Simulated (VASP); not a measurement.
```xyz
5
Lattice="-1.9954 1.9954 4.9123 1.9954 -1.9954 4.9123 1.9954 1.9954 -4.9123" Properties=species:S:1:pos:R:3 pbc="T T T"
Gd     0.0000     0.0000     0.0000
Ni     0.0000     1.9954     2.4561
Ni     1.9954     0.0000     2.4561
As     0.0000     0.0000     3.6442
As     0.0000     0.0000     6.1803
```

Method: PBEsol GGA, VASP's PBE PAW potentials (set 64) (plane waves; VASP 6.6.1). Settings: 400 eV cut-off, 12×12×12 Γ-centred mesh, tetrahedra with Blöchl corrections, potentials Gd_3 Ni As.

The 4f electrons are frozen in the core of the lanthanide potential, so 4f levels, which can set the real gap, and their magnetism are missing.

Q: Tabulate the total density of states (states/eV per cell) against energy (eV; zero at the valence-band maximum or, without a gap, the Fermi level).

A: 
```
E (eV) | DOS (states/eV)
    -9.99 |  0.00
    -9.38 |  0.00
    -8.87 |  0.00
    -8.36 |  0.00
    -7.75 |  0.00
    -7.14 |  0.12
    -6.64 | ####### 1.95
    -6.13 | ######## 2.32
    -5.52 | ###### 1.61
    -4.91 | ######### 2.65
    -4.40 | ################# 4.69
    -3.90 | ############### 4.25
    -3.29 | ######################### 6.97
    -2.68 | ###################### 6.35
    -2.17 | ############################## 8.49
    -1.66 | ######################## 6.82
    -1.05 | ########## 2.70
    -0.44 | ########## 2.74
     0.07 | ##### 1.54
     0.57 | ######### 2.53
     1.18 | ###### 1.69
     1.79 | ##### 1.54
     2.30 | ######### 2.64
     2.81 | ######## 2.33
     3.42 | ### 0.92
```
Within 2 eV below the Fermi level the largest weight inside VASP's projection spheres is Ni d.

The structure comes from a computed database's GdNi2As2 entry (I4/mmm); how it stands against other phases isn't given here. It was relaxed first. The run is not spin-polarised, so no magnetic state was tried. The electron count is odd and the run is not spin-polarised, which forces a metal.
